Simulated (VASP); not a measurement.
# In2Te2O (P1) in VASP: single point with PBE

Aim: the single point of In2Te2O with PBE.

All numbers are computed with VASP 6.6.1; they aren't measurements. Logs are shortened: lines on timing, memory, paths and dates and some standing lists are left out, and cuts for length are marked.

**1. The cell of the first run**

The typed cell holds 10 atoms: a = 4.410 Å, b = 4.438 Å, c = 20.674 Å, α = 90.01°, β = 89.92°, γ = 60.19°.

**2. Single point, PBE**

INCAR

```
SYSTEM = In2Te2O
ALGO = Normal ; EDIFF = 1E-6
ENCUT = 520 ; GGA = PE
ISIF = 2 ; ISMEAR = 0
LASPH = .TRUE. ; LCHARG = .FALSE.
LREAL = .FALSE. ; LWAVE = .FALSE.
NBANDS = 55 ; NELM = 80
PREC = Accurate ; SIGMA = 0.1
```

KPOINTS

```
k-points
0
G
  4 4 1
  0 0 0
```

POSCAR

```
In2Te2O
1.0
    4.4099300219      0.0061486004     -0.0054913866
    2.2005282661      3.8538749442     -0.0165790724
    0.0530456222      0.0531711373     20.6737792171
In Te O
4 4 2
Direct
    0.0258133700      0.0037699682      0.0921241949
    0.0165373751      0.0303977093      0.5910467881
    0.0416893991      0.9934207006      0.4079997705
    0.0460682654      0.9678920185      0.9090092637
    0.7015274527      0.6598018188      0.3445973403
    0.7063546253      0.6337276145      0.8456370793
    0.3512051363      0.3378992681      0.1554122901
    0.3417364345      0.3650344150      0.6543663927
    0.8920218341      0.9828604707      0.0005433937
    0.8770461077      1.0251960160      0.4992634867
```

Potentials or basis: VASP PAW PBE potentials, release 64 (In_d, Te, O).

Command:

```sh
$ cat potpaw_PBE.64/In_d/POTCAR potpaw_PBE.64/Te/POTCAR potpaw_PBE.64/O/POTCAR > POTCAR
$ mpirun -np 1 vasp_std > vasp.out
```

OUTCAR:

```text
SYSTEM = In2Te2O
   EDIFF = 1E-6
   ENCUT = 520
   GGA = PE
   ISIF = 2
   ISMEAR = 0
   LASPH = .TRUE.
   LREAL = .FALSE.
   NELM = 80
   PREC = Accurate

 ion  position               nearest neighbor table
   1  0.026  0.004  0.092-   9 2.00   7 2.84   7 2.88   7 2.89   4 3.79
   2  0.017  0.030  0.591-  10 2.00   8 2.85   8 2.88   8 2.89   3 3.79
   3  0.042  0.993  0.408-  10 2.00   5 2.84   5 2.88   5 2.89   2 3.79
   4  0.046  0.968  0.909-   9 2.00   6 2.84   6 2.88   6 2.89   1 3.79
   5  0.702  0.660  0.345-   3 2.84   3 2.88   3 2.89
   6  0.706  0.634  0.846-   4 2.84   4 2.88   4 2.89
   7  0.351  0.338  0.155-   1 2.84   1 2.88   1 2.89
   8  0.342  0.365  0.654-   2 2.85   2 2.88   2 2.89
   9  0.892  0.983  0.001-   4 2.00   1 2.00
  10  0.877  0.025  0.499-   2 2.00   3 2.00

  LATTYP: Found a triclinic cell.
 ALAT       =     4.4099377273
 B/A-ratio  =     1.7354711744
 C/A-ratio  =     4.7945975689
 COS(alpha) =     0.0001454439
 COS(beta)  =     0.1056236969
 COS(gamma) =     0.8641945263

  Lattice vectors:

 A1 = (  -4.4099300219,  -0.0061486004,   0.0054913866)
 A2 = (  -6.6193317777,   3.8415777434,  -0.0055962992)
 A3 = (  -2.2535738883,  -3.9070460815, -20.6572001447)

Analysis of symmetry for initial positions (statically):
=====================================================================
 Subroutine PRICEL returns:
 Original cell was already a primitive cell.

 Routine SETGRP: Setting up the symmetry group for a
 triclinic supercell.

 Subroutine GETGRP returns: Found  1 space group operations
 (whereof  1 operations were pure point group operations)
 out of a pool of  2 trial point group operations.

The static configuration has the point symmetry C_1 .

Analysis of symmetry for dynamics (positions and initial velocities):
=====================================================================
 Subroutine PRICEL returns:
 Original cell was already a primitive cell.

 Routine SETGRP: Setting up the symmetry group for a
 triclinic supercell.

 Subroutine GETGRP returns: Found  1 space group operations
 (whereof  1 operations were pure point group operations)
 out of a pool of  2 trial point group operations.

The dynamic configuration has the point symmetry C_1 .

 Subroutine INISYM returns: Found  1 space group operations
 (whereof  1 operations are pure point group operations),
 and found     1 'primitive' translations

----------------------------------------------------------------------------------------

                                     Primitive cell

  volume of cell :     351.0821

  direct lattice vectors                    reciprocal lattice vectors
     4.409930022  0.006148600 -0.005491387     0.226941330 -0.129582549 -0.000249020
     2.200528266  3.853874944 -0.016579072    -0.000362897  0.259683441 -0.000666952
     0.053045622  0.053171137 20.673779217     0.000059989  0.000173830  0.048369849

  length of vectors
     4.409937727  4.437899458 20.673915646     0.261331334  0.259684552  0.048370198

  position of ions in fractional coordinates (direct lattice)
     0.025813370  0.003769968  0.092124195
     0.016537375  0.030397709  0.591046788
     0.041689399  0.993420701  0.407999770
     0.046068265  0.967892019  0.909009264
     0.701527453  0.659801819  0.344597340
     0.706354625  0.633727615  0.845637079
     0.351205136  0.337899268  0.155412290
     0.341736434  0.365034415  0.654366393
     0.892021834  0.982860471  0.000543394
     0.877046108  0.025196016  0.499263487

  ion indices of the primitive-cell ions
   primitive index   ion index
                 1           1
                 2           2
                 3           3
                 4           4
                 5           5
                 6           6
                 7           7
                 8           8
                 9           9
                10          10

----------------------------------------------------------------------------------------

 KPOINTS: k-points

Automatic generation of k-mesh.
 Grid dimensions read from file:
 generate k-points for:    4    4    1

 Generating k-lattice:

  Cartesian coordinates                     Fractional coordinates (reciprocal lattice)
     0.056735332 -0.032395637 -0.000062255     0.250000000 -0.000000000 -0.000000000
    -0.000090724  0.064920860 -0.000166738    -0.000000000  0.250000000  0.000000000
     0.000059989  0.000173830  0.048369849     0.000000000  0.000000000  1.000000000

  Length of vectors
     0.065332834  0.064921138  0.048370198

  Shift w.r.t. Gamma in fractional coordinates (k-lattice)
     0.000000000  0.000000000  0.000000000

 Subroutine IBZKPT returns following result:
 ===========================================

 Found     10 irreducible k-points:

 Following reciprocal coordinates:
            Coordinates               Weight
  0.000000  0.000000  0.000000      1.000000
  0.250000  0.000000  0.000000      2.000000
  0.500000  0.000000  0.000000      1.000000
  0.000000  0.250000  0.000000      2.000000
  0.250000  0.250000  0.000000      2.000000
  0.500000  0.250000 -0.000000      2.000000
 -0.250000  0.250000  0.000000      2.000000
  0.000000  0.500000  0.000000      1.000000
  0.250000  0.500000  0.000000      2.000000
  0.500000  0.500000  0.000000      1.000000
   k-points           NKPTS =     10   k-points in BZ     NKDIM =     10   number of bands    NBANDS=     55
   number of dos      NEDOS =    301   number of ions     NIONS =     10
   total plane-waves  NPLWV = 207360
   dimension x,y,z NGX =    36 NGY =   36 NGZ =  160
   dimension x,y,z NGXF=    72 NGYF=   72 NGZF=  320
   ions per type =               4   4   2
   NGX,Y,Z   is equivalent  to a cutoff of  13.57, 13.49, 12.87 a.u.
   NGXF,Y,Z  is equivalent  to a cutoff of  27.14, 26.97, 25.73 a.u.
 SYSTEM =  In2Te2O
   PREC   = accura    normal or accurate (medium, high low for compatibility)
   ISTART =      0    job   : 0-new  1-cont  2-samecut
   ICHARG =      2    charge: 1-file 2-atom 10-const
   ISPIN  =      1    spin polarized calculation?
   LNONCOLLINEAR =      F non collinear calculations
   LSORBIT =      F    spin-orbit coupling
   LASPH  =      T    aspherical Exc in radial PAW
   ENCUT  =  520.0 eV  38.22 Ry    6.18 a.u.   8.20  8.25 38.44*2*pi/ulx,y,z
   NELM   =     80;   NELMIN=  2; NELMDL= -5     # of ELM steps
   EDIFF  = 0.1E-05   stopping-criterion for ELM
   LREAL  =      F    real-space projection
   EDIFFG = 0.1E-04   stopping-criterion for IOM
   NSW    =      0    number of steps for IOM
   IBRION =     -1    ionic relax: 0-MD 1-quasi-New 2-CG
   NFREE  =      0    steps in history (QN), initial steepest desc. (CG)
   ISIF   =      2    stress and relaxation
   ISYM   =      2    0-nonsym 1-usesym 2-fastsym
   POTIM  = 0.5000    time-step for ionic-motion
   TEBEG  =    0.0;   TEEND  =   0.0 temperature during run
   PSTRESS=    0.0 pullay stress
   NELECT =      88.0000    total number of electrons
   NUPDOWN=      -1.0000    fix difference up-down
   EMIN   =  10.00;   EMAX   =-10.00  energy-range for DOS
   EFERMI =   0.00;   METHOD = LEGACY
   ISMEAR =     0;   SIGMA  =   0.10  broadening in eV -4-tet -1-fermi 0-gaus
   EFERMI_NEDOS =   21; number of points for ismear=-14 and -15
   IALGO  =     38    algorithm
   IMIX   =      4    mixing-type and parameters
     AMIX     =   0.40;   BMIX     =  1.00
     AMIX_MAG =   1.60;   BMIX_MAG =  1.00
  volume/ion in A,a.u.               =      35.11       236.92
  Fermi-wavevector in a.u.,A,eV,Ry     =   1.032205  1.950585 14.496302  1.065448
  Thomas-Fermi vector in A             =   2.166392
   LORBIT       =      0    0 simple, 1 ext, 2 COOP (PROOUT), +10 PAW based schemes
   GGA     = PE    functional components
   LHFCALC =     F    Hartree Fock is set to
   AEXX    =    0.0000 exact exchange contribution
   IVDW    =     0    specifies the selected vdW correction
   LEPSILON=     F    determine dielectric tensor
   LRPA    =     F    only Hartree local field effects (RPA)
 non-spin polarized calculation
 Gauss-broadening in eV      SIGMA  =   0.10
  energy-cutoff  :      520.00
  volume of cell :      351.08
 maximum number of plane-waves:      9486
 NGX is ok and might be reduce to    36
   NGX = 17   NGY = 17   NGZ = 77

 number of electron      88.0000004 magnetization

 Free energy of the ion-electron system (eV)
  ---------------------------------------------------
  ext. energy  EPLUGINS =         0.00000000
  ---------------------------------------------------
  free energy    TOTEN  =       -38.43130094 eV

  energy without entropy =      -38.43130094  energy(sigma->0) =      -38.43130094

 E-fermi :   2.7448     XC(G=0):  -7.8464

 val. band max:        2.2732322235   @ k =   0.0000   0.0000   0.0000
 cond. band min:       3.4036306432   @ k =   0.0000   0.0000   0.0000
 fundamental gap:      1.1303984197
 Fermi energy:         2.7447625435

 k-point     1 :       0.0000    0.0000    0.0000
  band No.  band energies     occupation
      1     -14.8166      2.00000
      2     -14.8153      2.00000
      3     -11.5189      2.00000
      4     -11.5180      2.00000
      5     -11.4406      2.00000
      6     -11.4390      2.00000
[... 47 lines left out ...]
     54       7.0077      0.00000
     55       7.2519      0.00000

 k-point     2 :       0.2500    0.0000    0.0000
  band No.  band energies     occupation
      1     -14.8103      2.00000
      2     -14.8090      2.00000
      3     -11.5339      2.00000
      4     -11.5332      2.00000
      5     -11.4777      2.00000
      6     -11.4750      2.00000
[... 47 lines left out ...]
     54       7.7470      0.00000
     55       7.9436      0.00000
[... 404 lines left out ...]
     54       7.5781      0.00000
     55       8.0570      0.00000

 k-point    10 :       0.5000    0.5000    0.0000
  band No.  band energies     occupation
      1     -14.8040      2.00000
      2     -14.8028      2.00000
      3     -11.5546      2.00000
      4     -11.5513      2.00000
      5     -11.5102      2.00000
      6     -11.5059      2.00000
[... 47 lines left out ...]
     54       8.0905      0.00000
     55       8.5035      0.00000

------------------------ aborting loop because EDIFF is reached ----------------------------------------

  FORCE on cell =-STRESS in cart. coord.  units (eV):
  Direction    XX          YY          ZZ          XY          YZ          ZX
  --------------------------------------------------------------------------------------
  -------------------------------------------------------------------------------------
  Total        0.1272382      0.1379756      0.4538197      0.0123804      0.0485431      0.0070664
  in kB        0.5806568      0.6296573      2.0710243      0.0564985      0.2215283      0.0322477
  external PRESSURE =       1.0937795 kB  Pullay stress =       0.0000000 kB

 VOLUME and BASIS-vectors are now :
 -----------------------------------------------------------------------------
  energy-cutoff  :      520.00
  volume of cell :      351.08
      direct lattice vectors                 reciprocal lattice vectors
     4.409930022  0.006148600 -0.005491387     0.226941330 -0.129582549 -0.000249020
     2.200528266  3.853874944 -0.016579072    -0.000362897  0.259683441 -0.000666952
     0.053045622  0.053171137 20.673779217     0.000059989  0.000173830  0.048369849

 POSITION                                       TOTAL-FORCE (eV/Angst)
 -----------------------------------------------------------------------------------
      0.12702      0.01959      1.90435         0.020156      0.002820      0.043681
      0.17117      0.14868     12.21858         0.018812      0.000254      0.051316
      2.39154      3.85047      8.41820         0.017081     -0.003470     -0.047743
      2.38125      3.77875     18.77636         0.017232     -0.001370     -0.048118
      4.56388      2.56543      7.10934        -0.002380      0.000572     -0.011341
      4.55437      2.49161     17.46813        -0.000862      0.002163     -0.012597
      2.30059      1.31264      3.20543         0.000698     -0.000210      0.019205
      2.34501      1.44369     13.52030        -0.000207     -0.002609      0.015511
      6.09659      3.79333     -0.00996        -0.035761      0.000989     -0.002608
      3.94964      0.12904     10.31643        -0.034769      0.000862     -0.007305
 -----------------------------------------------------------------------------------
    total drift:                               -0.000208      0.000047     -0.000042

  FREE ENERGIE OF THE ION-ELECTRON SYSTEM (eV)
  ---------------------------------------------------
  free  energy   TOTEN  =       -38.4313009392 eV

  energy  without entropy=      -38.4313009392  energy(sigma->0) =      -38.43130094
```

Run time: 2.5 min. Hardware: 1 thread of Intel Xeon 6975P-C (Granite Rapids), shared host; peak memory 0.57 GiB.

What came out:

| Item | Value |
| --- | --- |
| Free energy | -38.4313 eV |
| Pressure | 0.1 GPa |
| Largest force | 0.055 eV/Å |
| Band gap on the k mesh | 1.13 eV |

Forces on the atoms (eV/Å):
```
In   0.020  0.003  0.044
In   0.019  0.000  0.051
In   0.017 -0.003 -0.048
In   0.017 -0.001 -0.048
Te  -0.002  0.001 -0.011
Te  -0.001  0.002 -0.013
Te   0.001  0.000  0.019
Te   0.000 -0.003  0.016
O   -0.036  0.001 -0.003
O   -0.035  0.001 -0.007
```

Caveat: spin-orbit coupling is left out, which moves the levels of the heavy elements.
